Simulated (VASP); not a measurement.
# CClF₃: constrained molecular dynamics

CClF₃, molecule in box, 5 atoms in the cell. PBE, constrained or biased molecular dynamics; PAW potentials F, C, Cl (PBE set).

Held coordinates: R 4 3.

## Input

INCAR:
```
SYSTEM = CClF3
  PREC = Normal
  EDIFF = 1E-5
  LREAL = .False.
  ALGO = Normal
  NELMIN = 4
  ISYM = 0
  LWAVE = .False.
  LCHARG = .False.
  IBRION = 0
  ISIF = 2
  TEBEG = 350
  POTIM = 1.0
  RANDOM_SEED = 848526 0 0
  ENCUT = 400
  ISMEAR = 0
  SIGMA = 0.02
  MDALGO = 2
  SMASS = 0
  LBLUEOUT = .True.
  NSW = 40
```

KPOINTS:
```
k-points
0
Gamma
  1 1 1
```

ICONST:
```
R 4 3 0
R 4 5 7
A 3 4 5 7
M 4 3 5 7
P 4 3 4 5 7
W 4 3 1.59 9 14 7
cX 4 7
X 3 7
```

POSCAR:
```
CClF3
1.0
    8.5000000000      0.0000000000      0.0000000000
    0.0000000000      8.5000000000      0.0000000000
    0.0000000000      0.0000000000      8.5000000000
F C Cl
3 1 1
Direct
    0.5509000000      0.4749352900      0.6225941200
    0.3787470600      0.4168529500      0.4469235300
    0.6212529400      0.3551588300      0.4114647100
    0.5255000000      0.4629823600      0.4696529500
    0.5582647200      0.6448411700      0.3774058800
```

Commands:
```
cat potpaw_PBE.64/F/POTCAR potpaw_PBE.64/C/POTCAR potpaw_PBE.64/Cl/POTCAR > POTCAR
mpirun -np 1 vasp_gam > vasp.out
```

## Result

- Mean force dA/dxi (eV per unit): -0.88

The thermostat is set to 350 K; the run averages 393 K.

The constraints are off by 5.0e-06 at most, with SHAKETOL = 1e-05.

ICONST:
```
R 4 3 0
R 4 5 7
A 3 4 5 7
M 4 3 5 7
P 4 3 4 5 7
W 4 3 1.59 9 14 7
cX 4 7
X 3 7
```

REPORT:
```
MDALGO =   2
               SCALING =       0
                 CNEXP =     9.000   14.000
           EQUI_REGIME =      0
          SHAKEMAXITER =      1000
              SHAKETOL =   0.100000E-04
          SHAKETOLSOFT =   0.100000E-04
              SHAKESCA =    2.00000000
           RANDOM_SEED =            848526                0                0

   original number of atomic DOF:         12
   number of independent constraints:      1
   number of active DOF:                  11

========================================
         MD step No.       1
========================================

  Atomic velocities initialized by STEP_tb

  >Monit_coord
   mc> R          1.75553
   mc> A          1.92382
   mc> M          0.89783
   mc> P          0.75291
   mc> W          0.87638
   mc> cX         4.46675
   mc> X          0.62125

  SHAKE converged in   12 steps

  >Const_coord
   cc> R    1.32175   1.32176  0.482629E-05

  >Blue_moon
        lambda        |z|^(-1/2)    GkT           |z|^(-1/2)*(lambda+GkT)
   b_m> -0.753498E+01  0.271269E+01 -0.164415E-13 -0.204400E+02

  >Energies
                    E_tot             E_pot             E_kin               EPS                ES
[... 57 lines left out ...]
   mc> M          0.90117
   mc> P          0.75042
   mc> W          0.87638
   mc> cX         4.46009
   mc> X          0.60897

  SHAKE converged in    9 steps

  >Const_coord
   cc> R    1.32175   1.32176  0.457703E-05

  >Blue_moon
        lambda        |z|^(-1/2)    GkT           |z|^(-1/2)*(lambda+GkT)
   b_m> -0.890161E+00  0.271269E+01 -0.629143E-14 -0.241473E+01

  >Energies
                    E_tot             E_pot             E_kin               EPS                ES
   e_b>   -0.23288644E+02   -0.23395851E+02    0.16062897E+00    0.32007049E-01   -0.84385809E-01

  >Temperature
               T_sim     T_inst
   tmprt>    350.000    338.911

  >Thermostat:
           s(n+1) sdot(n+1)      s(n)   sdot(n)        Qs
   s_b>  -0.20796   0.04608  -0.25435   0.04671   0.00392

           RANDOM_SEED =            848526               30                0
```

Limits: the run is only 0.04 ps long, so its averages are rough.

VASP 6.6.1 took 87 s on 1 core (Intel Xeon Platinum 8488C (Sapphire Rapids)), a shared host.
